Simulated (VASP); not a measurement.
# CrSBr (Pmmn): band edges, masses and strain, part 4 of 9

Wanted: where the band edges of CrSBr lie, how heavy the carriers are and how strain moves the gap. The start is a computed cell from the Materials Project.

VASP 6.6.1; LDA, spin-polarised from a ferromagnetic start; plane waves and PAW (Cr_pv, S, Br).

Still holding for the runs below: The magnetic state follows from one typed start and may not be the lowest.

So far, least gap on mesh and path (eV): step 3 (bands on a dense mesh) 0.120; step 4 (k-mesh 8×6×4, points per path segment 16) 0.120.

### Step 5. Strained cell, atoms relaxed, strain hydrostatic -0.5 %

Strain can move atoms inside the cell where symmetry leaves them free, so a relaxation comes before the gap is read.

INCAR reads:

```
SYSTEM = CrSBr
PREC = Accurate
ENCUT = 400
EDIFF = 1E-06
NELM = 100
ISMEAR = 0
SIGMA = 0.02
LREAL = .FALSE.
ALGO = Normal
GGA = CA
NBANDS = 34
ISPIN = 2
MAGMOM = 3 3 0 0 0 0
LMAXMIX = 4
LORBIT = 11
LWAVE = .FALSE.
LCHARG = .FALSE.
KPAR = 4
IBRION = 2
NSW = 30
ISIF = 2
EDIFFG = -0.003
```

POSCAR reads:

```
CrSBr
1.0
    3.5227537200      0.0000000000      0.0000000000
    0.0000000000      4.7316946400      0.0000000000
    0.0000000000      0.0000000000      8.3520717900
Cr S Br
2 2 2
Direct
    0.5000000000      0.0000000000      0.8832352131
    0.0000000000      0.5000000000      0.1167647869
    0.5000000000      0.5000000000      0.9335756368
    0.0000000000      0.0000000000      0.0664243632
    0.0000000000      0.0000000000      0.6762294748
    0.5000000000      0.5000000000      0.3237705252
```

KPOINTS reads:

```
Automatic mesh
0
Gamma
8 6 4
0 0 0
```

PAW data sets: Cr_pv, S and Br (LDA family, release 64).

Command:

```bash
mpirun -np 4 vasp_std
```

The log of the run:

```text
[... set-up lines as in an earlier step ...]
 entering main loop
       N       E                     dE             d eps       ncg     rms          rms(c)
DAV:   1     0.404402523799E+03    0.40440E+03   -0.22274E+04  9176   0.113E+03
DAV:   2    -0.615240764432E+01   -0.41055E+03   -0.39198E+03  9224   0.324E+02
DAV:   3    -0.411981554767E+02   -0.35046E+02   -0.34493E+02  9654   0.963E+01
DAV:   4    -0.420776222470E+02   -0.87947E+00   -0.87795E+00  9476   0.155E+01
DAV:   5    -0.421045237345E+02   -0.26901E-01   -0.26898E-01 11644   0.248E+00    0.189E+01
DAV:   6    -0.406885078762E+02    0.14160E+01   -0.34445E+01  9688   0.495E+01    0.180E+01
DAV:   7    -0.386106210244E+02    0.20779E+01   -0.15973E+01  9346   0.421E+01    0.760E+00
DAV:   8    -0.385268798421E+02    0.83741E-01   -0.14094E+00  8650   0.722E+00    0.326E+00
DAV:   9    -0.385060349777E+02    0.20845E-01   -0.23909E-01 10626   0.372E+00    0.128E+00
DAV:  10    -0.384980214121E+02    0.80136E-02   -0.54428E-02  9172   0.211E+00    0.583E-01
DAV:  11    -0.384978488721E+02    0.17254E-03   -0.45513E-03 10388   0.396E-01    0.265E-01
DAV:  12    -0.384979371287E+02   -0.88257E-04   -0.35797E-04 10532   0.117E-01    0.143E-01
DAV:  13    -0.384979225166E+02    0.14612E-04   -0.76881E-05  9486   0.496E-02    0.593E-02
DAV:  14    -0.384979156866E+02    0.68300E-05   -0.37091E-05  9606   0.275E-02    0.223E-02
DAV:  15    -0.384979167556E+02   -0.10690E-05   -0.69327E-06  8392   0.152E-02    0.123E-02
DAV:  16    -0.384979168008E+02   -0.45221E-07   -0.72625E-07  4732   0.503E-03
   1 F= -.38497917E+02 E0= -.38497917E+02  d E =-.384979E+02  mag=     6.0000
 curvature:   0.00 expect dE= 0.000E+00 dE for cont linesearch  0.000E+00
 trial: gam= 0.00000 g(F)=  0.302E-02 g(S)=  0.000E+00 ort = 0.000E+00 (trialstep = 0.100E+01)
 search vector abs. value=  0.302E-02
 bond charge predicted
       N       E                     dE             d eps       ncg     rms          rms(c)
DAV:   1    -0.384992236438E+02   -0.13069E-02   -0.19877E-01  9134   0.325E+00    0.254E-01
DAV:   2    -0.385003794189E+02   -0.11558E-02   -0.12761E-02  8766   0.710E-01    0.149E-01
DAV:   3    -0.385003140411E+02    0.65378E-04   -0.52117E-04  8992   0.228E-01    0.783E-02
DAV:   4    -0.385003000454E+02    0.13996E-04   -0.59213E-05  9326   0.767E-02    0.666E-02
DAV:   5    -0.385002886605E+02    0.11385E-04   -0.59433E-05 10272   0.438E-02    0.288E-02
DAV:   6    -0.385002888933E+02   -0.23278E-06   -0.10789E-05  9062   0.214E-02    0.908E-03
DAV:   7    -0.385002888921E+02    0.12478E-08   -0.31155E-07  4538   0.363E-03
   2 F= -.38500289E+02 E0= -.38500289E+02  d E =-.237209E-02  mag=     6.0000
[...]
3 F= -.38501419E+02 E0= -.38501419E+02  d E =-.350176E-02  mag=     6.0000
[...]
4 F= -.38501671E+02 E0= -.38501671E+02  d E =-.252647E-03  mag=     6.0000
[...]
5 F= -.38502069E+02 E0= -.38502069E+02  d E =-.649950E-03  mag=     6.0000
[...]
6 F= -.38502083E+02 E0= -.38502083E+02  d E =-.664478E-03  mag=     6.0000
[...]
7 F= -.38502083E+02 E0= -.38502083E+02  d E =-.664111E-03  mag=     6.0000
[...]
8 F= -.38502080E+02 E0= -.38502080E+02  d E =0.233740E-05  mag=     6.0000
 trial-energy change:    0.000002  1 .order    0.000001   -0.000025    0.000026
 step:   1.0765(harm=  1.0765)  dis= 0.00039  next Energy=   -38.502089 (dE=-0.606E-05)
 bond charge predicted
       N       E                     dE             d eps       ncg     rms          rms(c)
DAV:   1    -0.385020544987E+02    0.26336E-04   -0.23156E-03 11104   0.826E-01    0.292E-02
DAV:   2    -0.385020871895E+02   -0.32691E-04   -0.31929E-04  8302   0.114E-01    0.162E-02
DAV:   3    -0.385020880792E+02   -0.88968E-06   -0.81911E-06  8702   0.182E-02
   9 F= -.38502088E+02 E0= -.38502088E+02  d E =-.540922E-05  mag=     6.0000
 curvature:  -0.59 expect dE=-0.181E-06 dE for cont linesearch -0.579E-08
 trial: gam=-0.05798 g(F)=  0.304E-06 g(S)=  0.000E+00 ort = 0.348E-06 (trialstep = 0.199E+01)
 search vector abs. value=  0.305E-06
 reached required accuracy - stopping structural energy minimisation
```

The job ended after 2.3 min (4 MPI ranks of Intel Xeon 6975P-C (Granite Rapids), shared host; peak memory 1.5 GiB).

From OUTCAR (step 5):

```text
   ENCUT  =  400.0 eV  29.40 Ry    5.42 a.u.   5.74  7.72 13.62*2*pi/ulx,y,z

   NELECT =      50.0000    total number of electrons

 E-fermi :   3.3006

 spin component 1
 k-point     1 :       0.0000    0.0000    0.0000
  band No.  band energies     occupation
    ...
     24       2.1421      1.00000
     25       2.1547      1.00000
     26       2.1925      1.00000
     27       2.8539      1.00000
     28       3.0667      1.00000
     29       3.4729      0.00000
     30       3.5303      0.00000
     31       4.9401      0.00000
     32       5.0943      0.00000
     33       7.0642      0.00000
    ...

 k-point     2 :       0.1250    0.0000    0.0000
  band No.  band energies     occupation
    ...
     24       2.1819      1.00000
     25       2.4061      1.00000
     26       2.4210      1.00000
     27       2.8618      1.00000
     28       3.0030      1.00000
     29       3.4969      0.00000
     30       3.5261      0.00000
     31       4.5751      0.00000
     32       4.7688      0.00000
     33       7.0676      0.00000
    ...

  Total       -2.9311877     -3.9950923     -1.1238577      0.0000000      0.0000000      0.0000000
  in kB      -33.7334689    -45.9773768    -12.9338763      0.0000000      0.0000000      0.0000000
  external PRESSURE =     -30.8815740 kB  Pullay stress =       0.0000000 kB

 POSITION                                       TOTAL-FORCE (eV/Angst)
 -----------------------------------------------------------------------------------
      1.76138      0.00000      7.36650         0.000000      0.000000      0.001480
      0.00000      2.36585      0.98557         0.000000      0.000000     -0.001480
      1.76138      2.36585      7.79362         0.000000      0.000000     -0.000812
      0.00000      0.00000      0.55846         0.000000      0.000000      0.000812
      0.00000      0.00000      5.62255         0.000000      0.000000      0.000546
      1.76138      2.36585      2.72952         0.000000      0.000000     -0.000546
 -----------------------------------------------------------------------------------
    total drift:                                0.000000      0.000000     -0.000000

  FREE ENERGIE OF THE ION-ELECTRON SYSTEM (eV)
  ---------------------------------------------------
  free  energy   TOTEN  =       -38.5020880792 eV

  energy  without entropy=      -38.5020880768  energy(sigma->0) =      -38.50208808

 magnetization (x)
# of ion       s       p       d       tot
------------------------------------------
    1        0.039   0.030   2.765   2.835
    2        0.039   0.030   2.765   2.835
    3       -0.005  -0.081   0.000  -0.086
    4       -0.005  -0.081   0.000  -0.086
    5        0.001   0.021   0.007   0.029
    6        0.001   0.021   0.007   0.029
--------------------------------------------------
tot          0.071  -0.059   5.544   5.556

[... 5 parts as in an earlier step ...]

[... 17 further parts left out ...]
```

Step by step:

```
step  energy less that of the first step (eV)  largest force (eV/Å)
   1                                   0.0000                0.1399
   2                                  -0.0024                0.0890
   3                                  -0.0035                0.0344
   4                                  -0.0038                0.0280
   5                                  -0.0042                0.0076
   6                                  -0.0042                0.0076
   7                                  -0.0042                0.0098
   8                                  -0.0042                0.0092
   9                                  -0.0042                0.0015
```

The atoms that moved most (Å):

| atom | dx | dy | dz | length |
| --- | --- | --- | --- | --- |
| Br5 | 0.000 | 0.000 | -0.025 | 0.025 |
| Br6 | 0.000 | 0.000 | 0.025 | 0.025 |
| Cr2 | 0.000 | 0.000 | 0.010 | 0.010 |
| Cr1 | 0.000 | 0.000 | -0.010 | 0.010 |

The relaxed structure:

```xyz
6
Lattice="3.5228 0.0000 0.0000 0.0000 4.7317 0.0000 0.0000 0.0000 8.3521" Properties=species:S:1:pos:R:3 pbc="T T T"
Cr    1.7614    0.0000    7.3665
Cr    0.0000    2.3658    0.9856
S     1.7614    2.3658    7.7936
S     0.0000    0.0000    0.5585
Br    0.0000    0.0000    5.6225
Br    1.7614    2.3658    2.7295
```

Numbers from this step:

```
SCF cycles                     : 55
bands                          : 34
free energy (TOTEN)            : -38.50 eV
Fermi energy                   : 3.301 eV
pressure                       : -3.088 GPa
gap on the k-mesh              : 0.1271 eV
least direct gap on the k-mesh : 0.1271 eV
```

The relaxation ends 0.7 meV an atom lower, with a largest force of 0.0015 eV/Å.

(Continued in part 5 of 9.)

[Lines on the potential files, build, host, timing and source positions are cut from VASP's logs without a mark.]

[Logs are printed without paths, hosts, clocks, repeated set-up lines and the standing remarks that a program may print on its own settings, such as how far it seeks lower states.]

[Hosts, paths, dates, database ids (printed as entryN), source tags and the programs' standing remarks are cut or masked in the printed files.]

[In band tables of VASP the shares of atoms and orbitals are scaled to a sum of 1 inside the atoms' spheres.]

[Gaps and slopes under strain along one axis are those of the sampled path and mesh points; where strain splits equal valleys, another of them can be the edge.]
